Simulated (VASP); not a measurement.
# Y2In4AsS8 (a cell with a defect) in VASP: notebook

Runs on Y2In4AsS8 (a cell with a defect). Level: PBE. Tasks: single point.

All numbers are computed with VASP 6.6.1; they aren't measurements. Logs are shortened: lines on timing, memory, paths and dates and some standing lists are left out, and cuts for length are marked.

### Step 1. The structure

The cell holds a defect, 15 atoms: a = 7.593 Å, b = 7.780 Å, c = 7.671 Å, α = 59.12°, β = 58.51°, γ = 58.64°.

The cell was built by a generator and needn't be a form met in nature.

### Step 2. Single point, PBE

File INCAR:

```
PREC = Accurate ; ENCUT = 520
EDIFF = 1E-7 ; ISMEAR = -1
SIGMA = 0.1 ; LREAL = Auto
LASPH = True ; NELM = 100
ALGO = Fast ; ISIF = 2
LWAVE = False ; LCHARG = True
GGA = PE ; LELF = True
LVHAR = True ; NBANDS = 76
```

File KPOINTS:

```
Automatic mesh
0
Gamma
  3 3 3
```

File POSCAR:

```
Y2In4AsS8
1.0
    0.1632200000      5.3534110000      5.3827250000
    5.4957950000      0.0388170000      5.5071280000
    5.4327760000      5.4147950000      0.1018370000
Y In S As
2 4 8 1
Direct
    0.0010672014      0.9962411643      0.0051645056
    0.2571413625      0.2420008734      0.2524521896
    0.6206104517      0.6123186848      0.6356258744
    0.1141216243      0.6393556397      0.6159483735
    0.6163059151      0.6217579003      0.1428302195
    0.6184201627      0.1280602236      0.6332206085
    0.3824826585      0.3900903791      0.3870438290
    0.4190521551      0.8390458603      0.8740294582
    0.3790681277      0.3977514761      0.8201952237
    0.8642697040      0.4230309520      0.8694311173
    0.8233914699      0.3811953414      0.3978869353
    0.8663365465      0.8529199448      0.8687932985
    0.3993152393      0.8069408125      0.4042100179
    0.8668090856      0.8655914969      0.4193848597
    0.6030065478      0.1061917354      0.3372556246
```

Potentials or basis: VASP PAW PBE potentials, release 64 (Y_sv, In_d, S, As).

Command:

```sh
$ cat potpaw_PBE.64/Y_sv/POTCAR potpaw_PBE.64/In_d/POTCAR potpaw_PBE.64/S/POTCAR potpaw_PBE.64/As/POTCAR > POTCAR
$ mpirun -np 1 vasp_std > vasp.out
```

OUTCAR:

```text
PREC = Accurate
   ENCUT = 520
   EDIFF = 1E-7
   ISMEAR = -1
   LREAL = Auto
   LASPH = True
   NELM = 100
   ISIF = 2
   GGA = PE

 ion  position               nearest neighbor table
   1  0.001  0.996  0.005-   8 2.54  14 2.56  12 2.62  10 2.68  15 2.80
   2  0.257  0.242  0.252-  15 2.57   7 2.59  11 2.64   9 2.68  13 2.73
   3  0.621  0.612  0.636-  13 2.44   9 2.49   8 2.53  11 2.55  10 2.59  14 2.71  15 3.28   5 3.76
                             4 3.78   6 3.79   4 3.82   5 3.91   6 3.99
   4  0.114  0.639  0.616-  14 2.39  13 2.47  12 2.51  10 2.51   9 2.52   7 2.58   5 3.64   6 3.71
                             3 3.78   3 3.82   6 3.83   5 3.83
   5  0.616  0.622  0.143-  13 2.42  11 2.49   7 2.51   8 2.52  10 2.55  12 2.60   4 3.64   6 3.75
                             3 3.76   4 3.83   6 3.87   3 3.91
   6  0.618  0.128  0.633-  15 2.43   9 2.48  11 2.48  14 2.57   7 2.59  12 2.60   8 2.67   4 3.71
                             5 3.75   3 3.79   4 3.83   5 3.87   3 3.99
   7  0.382  0.390  0.387-  15 2.04   5 2.51   4 2.58   2 2.59   6 2.59
   8  0.419  0.839  0.874-   5 2.52   3 2.53   1 2.54   6 2.67
   9  0.379  0.398  0.820-   6 2.48   3 2.49   4 2.52   2 2.68
  10  0.864  0.423  0.869-   4 2.51   5 2.55   3 2.59   1 2.68
  11  0.823  0.381  0.398-   6 2.48   5 2.49   3 2.55   2 2.64
  12  0.866  0.853  0.869-   4 2.51   5 2.60   6 2.60   1 2.62
  13  0.399  0.807  0.404-   5 2.42   3 2.44   4 2.47   2 2.73
  14  0.867  0.866  0.419-  15 2.03   4 2.39   1 2.56   6 2.57   3 2.71
  15  0.603  0.106  0.337-  14 2.03   7 2.04   6 2.43   2 2.57   1 2.80   3 3.28

  LATTYP: Found a triclinic cell.
 ALAT       =    13.0716240258
 B/A-ratio  =     0.5707437207
 C/A-ratio  =     0.5952085532
 COS(alpha) =     0.0020629278
 COS(beta)  =     0.2952264343
 COS(gamma) =     0.8634244333

  Lattice vectors:

 A1 = (   5.2065370000,   5.4373620000, -10.6861790000)
 A2 = (   5.2695560000,   0.0613840000,  -5.2808880000)
 A3 = (  -5.4957950000,  -0.0388170000,  -5.5071280000)

Analysis of symmetry for initial positions (statically):
=====================================================================
 Subroutine PRICEL returns:
 Original cell was already a primitive cell.

 Routine SETGRP: Setting up the symmetry group for a
 triclinic supercell.

 Subroutine GETGRP returns: Found  1 space group operations
 (whereof  1 operations were pure point group operations)
 out of a pool of  2 trial point group operations.

The static configuration has the point symmetry C_1 .

Analysis of symmetry for dynamics (positions and initial velocities):
=====================================================================
 Subroutine PRICEL returns:
 Original cell was already a primitive cell.

 Routine SETGRP: Setting up the symmetry group for a
 triclinic supercell.

 Subroutine GETGRP returns: Found  1 space group operations
 (whereof  1 operations were pure point group operations)
 out of a pool of  2 trial point group operations.

The dynamic configuration has the point symmetry C_1 .

 Subroutine INISYM returns: Found  1 space group operations
 (whereof  1 operations are pure point group operations),
 and found     1 'primitive' translations

----------------------------------------------------------------------------------------

                                     Primitive cell

  volume of cell :     311.3532

  direct lattice vectors                    reciprocal lattice vectors
     0.163220000  5.353411000  5.382725000    -0.095762687  0.094295868  0.094900974
     5.495795000  0.038817000  5.507128000     0.091860883 -0.093869342  0.090572644
     5.432776000  5.414795000  0.101837000     0.094018565  0.092125221 -0.094474431

  length of vectors
     7.593377281  7.780342425  7.671077547     0.164524764  0.159540838  0.162024582

  position of ions in fractional coordinates (direct lattice)
     0.001067201  0.996241164  0.005164506
     0.257141363  0.242000873  0.252452190
     0.620610452  0.612318685  0.635625874
     0.114121624  0.639355640  0.615948373
     0.616305915  0.621757900  0.142830219
     0.618420163  0.128060224  0.633220608
     0.382482659  0.390090379  0.387043829
     0.419052155  0.839045860  0.874029458
     0.379068128  0.397751476  0.820195224
     0.864269704  0.423030952  0.869431117
[... 46 lines left out ...]
 ===========================================

 Found     14 irreducible k-points:

 Following reciprocal coordinates:
            Coordinates               Weight
  0.000000  0.000000  0.000000      1.000000
  0.333333 -0.000000 -0.000000      2.000000
 -0.000000  0.333333  0.000000      2.000000
  0.333333  0.333333 -0.000000      2.000000
 -0.333333  0.333333  0.000000      2.000000
  0.000000  0.000000  0.333333      2.000000
  0.333333 -0.000000  0.333333      2.000000
 -0.333333  0.000000  0.333333      2.000000
 -0.000000  0.333333  0.333333      2.000000
  0.333333  0.333333  0.333333      2.000000
 -0.333333  0.333333  0.333333      2.000000
  0.000000 -0.333333  0.333333      2.000000
  0.333333 -0.333333  0.333333      2.000000
 -0.333333 -0.333333  0.333333      2.000000
   k-points           NKPTS =     14   k-points in BZ     NKDIM =     14   number of bands    NBANDS=     76
   number of dos      NEDOS =    301   number of ions     NIONS =     15
   total plane-waves  NPLWV = 201600
   dimension x,y,z NGX =    56 NGY =   60 NGZ =   60
   dimension x,y,z NGXF=   112 NGYF=  120 NGZF=  120
   ions per type =               2   4   8   1
   NGX,Y,Z   is equivalent  to a cutoff of  12.26, 12.82, 13.00 a.u.
   NGXF,Y,Z  is equivalent  to a cutoff of  24.52, 25.64, 26.01 a.u.
 SYSTEM =  unknown system
   PREC   = accura    normal or accurate (medium, high low for compatibility)
   ISTART =      0    job   : 0-new  1-cont  2-samecut
   ICHARG =      2    charge: 1-file 2-atom 10-const
   ISPIN  =      1    spin polarized calculation?
   LNONCOLLINEAR =      F non collinear calculations
   LSORBIT =      F    spin-orbit coupling
   LASPH  =      T    aspherical Exc in radial PAW
   ENCUT  =  520.0 eV  38.22 Ry    6.18 a.u.  14.12 14.47 14.26*2*pi/ulx,y,z
   NELM   =    100;   NELMIN=  2; NELMDL= -5     # of ELM steps
   EDIFF  = 0.1E-06   stopping-criterion for ELM
   LREAL  =      T    real-space projection
   EDIFFG = 0.1E-05   stopping-criterion for IOM
   NSW    =      0    number of steps for IOM
   IBRION =     -1    ionic relax: 0-MD 1-quasi-New 2-CG
   NFREE  =      0    steps in history (QN), initial steepest desc. (CG)
   ISIF   =      2    stress and relaxation
   ISYM   =      2    0-nonsym 1-usesym 2-fastsym
   POTIM  = 0.5000    time-step for ionic-motion
   TEBEG  =    0.0;   TEEND  =   0.0 temperature during run
   PSTRESS=    0.0 pullay stress
   NELECT =     127.0000    total number of electrons
   NUPDOWN=      -1.0000    fix difference up-down
   EMIN   =  10.00;   EMAX   =-10.00  energy-range for DOS
   EFERMI =   0.00;   METHOD = LEGACY
   ISMEAR =    -1;   SIGMA  =   0.10  broadening in eV -4-tet -1-fermi 0-gaus
   EFERMI_NEDOS =   21; number of points for ismear=-14 and -15
   IALGO  =     68    algorithm
   IMIX   =      4    mixing-type and parameters
     AMIX     =   0.40;   BMIX     =  1.00
     AMIX_MAG =   1.60;   BMIX_MAG =  1.00
  volume/ion in A,a.u.               =      20.76       140.07
  Fermi-wavevector in a.u.,A,eV,Ry     =   1.214111  2.294337 20.055871  1.474065
  Thomas-Fermi vector in A             =   2.349541
   LORBIT       =      0    0 simple, 1 ext, 2 COOP (PROOUT), +10 PAW based schemes
   GGA     = PE    functional components
   LHFCALC =     F    Hartree Fock is set to
   AEXX    =    0.0000 exact exchange contribution
   IVDW    =     0    specifies the selected vdW correction
   LEPSILON=     F    determine dielectric tensor
   LRPA    =     F    only Hartree local field effects (RPA)
 non-spin polarized calculation
 RMM-DIIS sequential band-by-band and
  energy-cutoff  :      520.00
  volume of cell :      311.35
 maximum number of plane-waves:      8398
   NGX = 29   NGY = 29   NGZ = 29

 number of electron     127.0000003 magnetization

 Free energy of the ion-electron system (eV)
  ---------------------------------------------------
  ext. energy  EPLUGINS =         0.00000000
  ---------------------------------------------------
  free energy    TOTEN  =       -64.90642719 eV

  energy without entropy =      -64.73675151  energy(sigma->0) =      -64.82158935

 E-fermi :   7.4622     XC(G=0): -10.0646

 val. band max:        7.4611441702   @ k =   0.0000   0.0000   0.0000
 cond. band min:       7.4674676982   @ k =   0.3333  -0.0000   0.3333
 fundamental gap:      0.0063235281
 Fermi energy:         7.4622265139

 k-point     1 :       0.0000    0.0000    0.0000
  band No.  band energies     occupation
      1     -36.0246      2.00000
      2     -35.8925      2.00000
      3     -16.2667      2.00000
      4     -16.1479      2.00000
      5     -16.1166      2.00000
      6     -16.0732      2.00000
[... 1081 lines left out ...]
     74       9.9531      0.00000
     75      10.2109      0.00000
 [bands above 75 left out]

------------------------ aborting loop because EDIFF is reached ----------------------------------------

  FORCE on cell =-STRESS in cart. coord.  units (eV):
  Direction    XX          YY          ZZ          XY          YZ          ZX
  --------------------------------------------------------------------------------------
  -------------------------------------------------------------------------------------
  Total       47.2838327     52.6175856     30.5018983    -10.4107300      0.9452455      0.9415347
  in kB      243.3156045    270.7623072    156.9582541    -53.5720759      4.8640933      4.8449985
  external PRESSURE =     223.6787220 kB  Pullay stress =       0.0000000 kB

 VOLUME and BASIS-vectors are now :
 -----------------------------------------------------------------------------
  energy-cutoff  :      520.00
  volume of cell :      311.35
      direct lattice vectors                 reciprocal lattice vectors
     0.163220000  5.353411000  5.382725000    -0.095762687  0.094295868  0.094900974
     5.495795000  0.038817000  5.507128000     0.091860883 -0.093869342  0.090572644
     5.432776000  5.414795000  0.101837000     0.094018565  0.092125221 -0.094474431

 POSITION                                       TOTAL-FORCE (eV/Angst)
 -----------------------------------------------------------------------------------
      5.50337      0.07235      5.49270         0.129462     -0.910745      0.401682
      2.74347      2.75295      2.74256        -0.641950     -1.165369     -0.902356
      6.91969      6.78793      6.77742         0.075918      1.220358      0.316574
      6.87870      3.97099      4.19803        -0.100247      1.006543     -0.367386
      4.29361      4.09687      6.75605        -0.819459     -0.537828      0.760374
      4.24488      6.74439      4.09852         2.385836      2.926360     -0.602108
      4.30901      4.15849      4.24649         4.591822     -4.465778      0.559902
      9.42803      7.00862      6.96538         0.928576     -0.683682     -0.023769
      6.70377      6.48594      4.31441         1.320238      1.480170     -1.632122
      7.18938      9.35100      7.07035        -1.250984      0.806133     -1.176605
      4.39100      6.57723      6.57190        -1.182997      1.505927      1.324368
      9.54884      9.37530      9.44887         1.099771      0.464923      0.582827
      6.69594      4.35774      6.63449         1.730830     -1.996356      1.471804
      7.17702      6.94487      9.47543        -4.460813      4.540968      0.374861
      2.51427      5.05843      3.86498        -3.806003     -4.191624     -1.088047
 -----------------------------------------------------------------------------------
    total drift:                               -0.005494      0.012826     -0.025833

  FREE ENERGIE OF THE ION-ELECTRON SYSTEM (eV)
  ---------------------------------------------------
  free  energy   TOTEN  =       -64.9064271920 eV

  energy  without entropy=      -64.7367515143  energy(sigma->0) =      -64.82158935
```

Run time: 34 min. Hardware: 1 thread of Intel Xeon 6975P-C (Granite Rapids), shared host; peak memory 0.61 GiB.

What came out:

| Item | Value |
| --- | --- |
| Free energy | -64.9064 eV |
| Pressure | 22.4 GPa |
| Largest force | 6.430 eV/Å |
| Band gap on the k mesh | none (metal or under the smearing width) |

Forces on the atoms (eV/Å):
```
Y    0.129 -0.911  0.402
Y   -0.642 -1.165 -0.902
In   0.076  1.220  0.317
In  -0.100  1.007 -0.367
In  -0.819 -0.538  0.760
In   2.386  2.926 -0.602
S    4.592 -4.466  0.560
S    0.929 -0.684 -0.024
S    1.320  1.480 -1.632
S   -1.251  0.806 -1.177
S   -1.183  1.506  1.324
S    1.100  0.465  0.583
S    1.731 -1.996  1.472
S   -4.461  4.541  0.375
As  -3.806 -4.192 -1.088
```

Caveat: so large a pressure means that the cell lies far from this level's equilibrium, or that cutoff or potentials fall short.

### Step 3. Single point, PBE

File INCAR:

```
  ALGO = Fast
  EDIFF = 1E-7
  ENCUT = 520
  GGA = PE
  ISIF = 2
  ISMEAR = -1
  LASPH = True
  LCHARG = False
  LREAL = Auto
  LWAVE = False
  NBANDS = 76
  NELM = 100
  PREC = Accurate
  SIGMA = 0.1
```

File KPOINTS:

```
k-points
0
Gamma
  3 3 3
```

File POSCAR:

```
Y2In4AsS8
1.0
    0.1632200000      5.3534110000      5.3827250000
    5.4957950000      0.0388170000      5.5071280000
    5.4327760000      5.4147950000      0.1018370000
Y In S As
2 4 8 1
Direct
   -0.0007168228      0.9986098900      0.0064708649
    0.2538046913      0.2413395008      0.2546286791
    0.6239521451      0.6104275439      0.6355113642
    0.1150715037      0.6397615531      0.6158368548
    0.6193492166      0.6204610227      0.1397352357
    0.6181289149      0.1296024785      0.6359633353
    0.3607029002      0.4100656941      0.3881027087
    0.4140292037      0.8380600009      0.8755163458
    0.3705472234      0.3993736553      0.8274630768
    0.8663768032      0.4152045849      0.8749681004
    0.8311369802      0.3758665534      0.3964274060
    0.8690089317      0.8578369366      0.8705881515
    0.3989798352      0.8160444438      0.3996981538
    0.8859923368      0.8476081114      0.4108578948
    0.5999792422      0.1045700409      0.3328763932
```

Potentials or basis: VASP PAW PBE potentials, release 64 (Y_sv, In_d, S, As).

Command:

```sh
$ cat potpaw_PBE.64/Y_sv/POTCAR potpaw_PBE.64/In_d/POTCAR potpaw_PBE.64/S/POTCAR potpaw_PBE.64/As/POTCAR > POTCAR
$ mpirun -np 1 vasp_std > vasp.out
```

Wall time 31 min (1 thread of Intel Xeon 6975P-C (Granite Rapids), shared host); peak memory 0.62 GiB.

Results (log left out):

| Item | Value |
| --- | --- |
| Free energy | -67.0786 eV |
| Pressure | 19.8 GPa |
| Largest force | 3.343 eV/Å |
| Band gap on the k mesh | none (metal or under the smearing width) |

Forces on the atoms (eV/Å):
```
Y   -0.129 -0.883  0.639
Y   -0.525 -1.164 -0.639
In   0.016  0.911  0.190
In   0.638  1.490 -0.282
In  -0.469 -0.397  0.490
In   1.019  1.430 -0.769
S    1.544 -2.883  0.046
S    0.660 -0.305  0.294
S    0.851  1.383 -1.110
S   -0.881  0.392 -0.491
S   -0.532  0.905  0.928
S    0.522 -0.013  0.122
S    1.093 -1.492  0.822
S   -2.879  1.678 -0.268
As  -0.928 -1.054  0.028
```

Stress tensor (GPa, compression positive):
```
20.83 -4.73 -0.15
-4.73 23.48  0.34
-0.15  0.34 15.04
```

Levels at points of the mesh, in eV from the Fermi level:
```
           k point  band 61  band 62  band 63  band 64  band 65  band 66
(0.00, 0.00, 0.00)    -2.56    -1.92    -1.43    -0.55    -0.30     0.06
```

Caveat: so large a pressure means that the cell lies far from this level's equilibrium, or that cutoff or potentials fall short.

### Step 4. Single point, PBE

File INCAR:

```
SYSTEM = Y2In4AsS8
  ALGO = Fast
  EDIFF = 1E-7
  ENCUT = 520
  GGA = PE
  ISIF = 2
  ISMEAR = -1
  LASPH = .True.
  LCHARG = .True.
  LELF = .True.
  LREAL = Auto
  LVHAR = .True.
  LWAVE = .False.
  NBANDS = 76
  NELM = 100
  PREC = Accurate
  SIGMA = 0.1
```

File KPOINTS:

```
k-points
0
Gamma
  3 3 3
  0 0 0
```

File POSCAR:

```
Y2In4AsS8
1.0
    0.1632200000      5.3534110000      5.3827250000
    5.4957950000      0.0388170000      5.5071280000
    5.4327760000      5.4147950000      0.1018370000
Y In S As
2 4 8 1
Direct
   -0.0023062400      1.0011852919      0.0069552478
    0.2504451067      0.2407796319      0.2560917021
    0.6271600508      0.6085855722      0.6356360711
    0.1160593217      0.6397561199      0.6164826808
    0.6221398992      0.6194779829      0.1366543227
    0.6177719726      0.1305624909      0.6393355025
    0.3370453680      0.4322689003      0.3875733500
    0.4089496367      0.8385853753      0.8768577846
    0.3625358040      0.3989981794      0.8373716690
    0.8690363984      0.4065550725      0.8797512624
    0.8404374145      0.3706803577      0.3945357859
    0.8708451521      0.8627787806      0.8725792019
    0.3967278708      0.8275871252      0.3945102636
    0.9073752851      0.8268520286      0.4025198096
    0.5973270955      0.1032282083      0.3280492700
```

Command:

```sh
$ cat potpaw_PBE.64/Y_sv/POTCAR potpaw_PBE.64/In_d/POTCAR potpaw_PBE.64/S/POTCAR potpaw_PBE.64/As/POTCAR > POTCAR
$ mpirun -np 1 vasp_std > vasp.out
```

It took 29 min on 1 thread of Intel Xeon 6975P-C (Granite Rapids), shared host; peak memory 0.61 GiB.

Results (log left out):

```yaml
Free_energy: -68.0409 eV
Pressure: 18.4 GPa
Largest_force: 2.966 eV/Å
Band_gap_on_the_k_mesh: none (metal or under the smearing width)
```

Forces in eV/Å, atoms in the order of the input:
```
Y   -0.315 -0.782  0.759
Y   -0.332 -1.009 -0.235
In  -0.008  0.565  0.058
In   1.860  2.306 -0.135
In  -0.143 -0.253  0.207
In   0.179  0.367 -0.800
S   -1.219 -1.484 -0.136
S    0.308  0.042  0.593
S    0.322  1.043 -0.485
S   -0.336 -0.079  0.179
S    0.204  0.159  0.325
S   -0.051 -0.451 -0.324
S    0.357 -0.743  0.058
S   -1.434 -0.858 -0.873
As   0.608  1.177  0.807
```

Stress tensor (GPa, compression positive):
```
18.91 -3.93 -0.55
-3.93 21.27  0.23
-0.55  0.23 14.95
```

Levels at points of the mesh, in eV from the Fermi level:
| k point | band 61 | band 62 | band 63 | band 64 | band 65 | band 66 |
| --- | --- | --- | --- | --- | --- | --- |
| (0.00, 0.00, 0.00) | -2.48 | -1.87 | -1.55 | -0.54 | -0.31 | 0.12 |

Caveat: so large a pressure means that the cell lies far from this level's equilibrium, or that cutoff or potentials fall short.
